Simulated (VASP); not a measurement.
All values below come from PBE GGA, VASP's PBE PAW potentials (set 64) (plane waves; VASP).

The input files of a VASP run:

**INCAR**
```
ALGO = Normal
DIPOL = 0.5 0.5 0.5
EDIFF = 1E-5
EDIFFG = -0.03
ENCUT = 400
GGA = PE
IBRION = 2
IDIPOL = 3
ISIF = 2
ISMEAR = 1
LASPH = .TRUE.
LCHARG = .FALSE.
LDIPOL = .TRUE.
LMAXMIX = 4
LREAL = .FALSE.
LWAVE = .TRUE.
NELM = 100
NELMIN = 4
NSW = 50
PREC = Normal
SIGMA = 0.1
SYSTEM = Pd(111) slab
```

**KPOINTS**
```
Automatic mesh
0
gamma
 11 11 1
0 0 0
```

File POSCAR:
```
Pd(111) slab
1.0
  2.7882083665   0.0000000000   0.0000000000
 -1.3941046901   2.4146598372   0.0000000000
  0.0000000000   0.0000000000  31.1407835985
Pd
7
Direct
  0.0000000000   0.0000000000   0.2806830000
  0.6666670000   0.3333330000   0.3537890000
  0.3333330000   0.6666670000   0.4268940000
  0.0000000000   0.0000000000   0.5000000000
  0.6666670000   0.3333330000   0.5731060000
  0.3333330000   0.6666670000   0.6462110000
  0.0000000000   0.0000000000   0.7193170000
```

POTCAR, in this order: Pd (PBE.64 set). Program: vasp_std.

Output of the run:

**OSZICAR**
```
       N       E                     dE             d eps       ncg     rms          rms(c)
DAV:   1     0.407990704339E+03    0.40799E+03   -0.29576E+04  1352   0.122E+03
DAV:   2    -0.188192494131E+02   -0.42681E+03   -0.41022E+03  1548   0.294E+02
DAV:   3    -0.362466153761E+02   -0.17427E+02   -0.16145E+02  1588   0.547E+01
DAV:   4    -0.370785808214E+02   -0.83197E+00   -0.79155E+00  1566   0.104E+01
DAV:   5    -0.371233729104E+02   -0.44792E-01   -0.41708E-01  1584   0.211E+00    0.172E+01
DAV:   6    -0.360881452236E+02    0.10352E+01   -0.87291E+00  1450   0.169E+01    0.117E+01
DAV:   7    -0.554931903697E+02   -0.19405E+02   -0.83759E+01  1948   0.873E+01    0.342E+01
DAV:   8    -0.434207552347E+02    0.12072E+02   -0.27631E+01  1654   0.271E+01    0.217E+01
DAV:   9    -0.394360561259E+02    0.39847E+01   -0.12130E+01  1558   0.241E+01    0.151E+01
DAV:  10    -0.355402910287E+02    0.38958E+01   -0.56918E+00  1560   0.218E+01    0.460E+00
DAV:  11    -0.356644898052E+02   -0.12420E+00   -0.20061E+00  1516   0.113E+01    0.727E+00
DAV:  12    -0.355437211933E+02    0.12077E+00   -0.32086E+00  1436   0.942E+00    0.464E+00
DAV:  13    -0.355294536016E+02    0.14268E-01   -0.15655E+00  1570   0.708E+00    0.434E+00
DAV:  14    -0.354205662786E+02    0.10889E+00   -0.10050E-01  1454   0.221E+00    0.269E+00
DAV:  15    -0.353838383938E+02    0.36728E-01   -0.18602E-02  1562   0.116E+00    0.202E+00
DAV:  16    -0.353558647604E+02    0.27974E-01   -0.49383E-02  1566   0.147E+00    0.629E-01
DAV:  17    -0.353557706740E+02    0.94086E-04   -0.25764E-03  1402   0.318E-01    0.560E-01
DAV:  18    -0.353544678661E+02    0.13028E-02   -0.24405E-03  1572   0.246E-01    0.274E-01
DAV:  19    -0.353542951627E+02    0.17270E-03   -0.42972E-03  1506   0.311E-01    0.205E-01
DAV:  20    -0.353541880192E+02    0.10714E-03   -0.23511E-03  1548   0.282E-01    0.122E-01
DAV:  21    -0.353541704946E+02    0.17525E-04   -0.86111E-05  1406   0.524E-02    0.842E-02
DAV:  22    -0.353542175653E+02   -0.47071E-04   -0.48343E-04  1480   0.118E-01    0.653E-02
DAV:  23    -0.353542610907E+02   -0.43525E-04   -0.23750E-05   850   0.321E-02    0.545E-02
DAV:  24    -0.353543624264E+02   -0.10134E-03   -0.16033E-04  1156   0.745E-02    0.447E-02
DAV:  25    -0.353543751204E+02   -0.12694E-04   -0.24688E-05   898   0.334E-02    0.195E-02
DAV:  26    -0.353543822891E+02   -0.71687E-05   -0.30973E-06   802   0.828E-03
   1 F= -.35354382E+02 E0= -.35352792E+02  d E =-.353544E+02
       N       E                     dE             d eps       ncg     rms          rms(c)
DAV:   1    -0.353548138621E+02   -0.43874E-03   -0.32091E-01  1344   0.237E+00    0.843E-02
DAV:   2    -0.353553276189E+02   -0.51376E-03   -0.48277E-03  1368   0.406E-01    0.150E-01
DAV:   3    -0.353554035611E+02   -0.75942E-04   -0.19705E-03  1462   0.319E-01    0.184E-01
DAV:   4    -0.353556112246E+02   -0.20766E-03   -0.54460E-03  1582   0.366E-01    0.291E-01
DAV:   5    -0.353551939167E+02    0.41731E-03   -0.12454E-03  1554   0.169E-01    0.853E-02
DAV:   6    -0.353551885143E+02    0.54024E-05   -0.47786E-04  1482   0.121E-01    0.747E-02
DAV:   7    -0.353558666381E+02   -0.67812E-03    0.65562E-04  1222   0.919E-02    0.254E-02
DAV:   8    -0.353559597990E+02   -0.93161E-04   -0.95879E-04   708   0.161E-02    0.188E-02
DAV:   9    -0.353559623644E+02   -0.25654E-05   -0.22325E-05   682   0.170E-02
   2 F= -.35355962E+02 E0= -.35354307E+02  d E =-.158008E-02
       N       E                     dE             d eps       ncg     rms          rms(c)
DAV:   1    -0.353559979056E+02   -0.38107E-04   -0.17008E-03  1348   0.172E-01    0.785E-03
DAV:   2    -0.353560031915E+02   -0.52860E-05   -0.29937E-05   842   0.378E-02    0.214E-02
DAV:   3    -0.353560023251E+02    0.86639E-06   -0.29836E-05   724   0.356E-02    0.207E-02
DAV:   4    -0.353560012751E+02    0.10500E-05   -0.33327E-05   698   0.284E-02
   3 F= -.35356001E+02 E0= -.35354354E+02  d E =-.161899E-02
       N       E                     dE             d eps       ncg     rms          rms(c)
DAV:   1    -0.353560425598E+02   -0.40235E-04   -0.69655E-03  1344   0.349E-01    0.150E-02
DAV:   2    -0.353560711667E+02   -0.28607E-04   -0.22018E-04  1404   0.773E-02    0.618E-02
DAV:   3    -0.353560657776E+02    0.53891E-05   -0.32792E-04   822   0.907E-02    0.545E-02
DAV:   4    -0.353560517726E+02    0.14005E-04   -0.46321E-05   774   0.449E-02    0.223E-02
DAV:   5    -0.353560504681E+02    0.13044E-05   -0.57590E-06   678   0.158E-02
   4 F= -.35356050E+02 E0= -.35354403E+02  d E =-.166818E-02
```

File OUTCAR:
```
------------------------ aborting loop because EDIFF is reached ----------------------------------------
  FORCE on cell =-STRESS in cart. coord.  units (eV):
  Direction    XX          YY          ZZ          XY          YZ          ZX
  --------------------------------------------------------------------------------------
  Total       -2.5868463     -2.5868475     -0.4915363      0.0000005      0.0000000     -0.0000000
  in kB      -19.7683527    -19.7683619     -3.7562582      0.0000041      0.0000000     -0.0000000
  external PRESSURE =     -14.4309909 kB  Pullay stress =       0.0000000 kB
  volume of cell :      209.66
      direct lattice vectors                 reciprocal lattice vectors
     2.788208367  0.000000000  0.000000000     0.358653253  0.207068579  0.000000000
    -1.394104690  2.414659837  0.000000000     0.000000000  0.414137008  0.000000000
     0.000000000  0.000000000 31.140783599     0.000000000  0.000000000  0.032112230
 POSITION                                       TOTAL-FORCE (eV/Angst)
 -----------------------------------------------------------------------------------
     -1.39410      2.41466      8.73754        -0.000000     -0.000000     -0.012493
      1.39411      0.80489     11.02273        -0.000000      0.000000      0.024983
     -0.00000      1.60977     13.29366         0.000000      0.000000      0.023930
      0.00000      0.00000     15.57039        -0.000000      0.000000      0.000000
      1.39411      0.80489     17.84713         0.000000     -0.000000     -0.023930
     -0.00000      1.60977     20.11806         0.000000      0.000000     -0.024983
      0.00000      0.00000     22.40324        -0.000000      0.000000      0.012493
 -----------------------------------------------------------------------------------
    total drift:                                0.000000      0.000000      0.000000
  FREE ENERGIE OF THE ION-ELECTRON SYSTEM (eV)
  ---------------------------------------------------
  free  energy   TOTEN  =       -35.3560504681 eV

  energy  without entropy=      -35.3511084961  energy(sigma->0) =      -35.35440314

 reached required accuracy - stopping structural energy minimisation
```
(Selected blocks of OUTCAR.)

**CONTCAR**
```
Pd(111) slab
   1.00000000000000
     2.7882083665000001    0.0000000000000000    0.0000000000000000
    -1.3941046901000000    2.4146598371999999    0.0000000000000000
     0.0000000000000000    0.0000000000000000   31.1407835985000006
  Pd
     7
Direct
     0.0000000000000000    1.0000000000000000    0.2805818639206510
     0.6666669999999968    0.3333330000000032    0.3539643567426933
     0.3333330000000032    0.6666669999999968    0.4268889107726485
     0.0000000000000000    0.0000000000000000    0.5000000000000000
     0.6666669999999968    0.3333330000000032    0.5731110892273515
     0.3333330000000032    0.6666669999999968    0.6460356432573068
     0.0000000000000000    0.0000000000000000    0.7194181360793489
```

The cell is a thin slab with vacuum, built from Pd (fcc): (111) face.
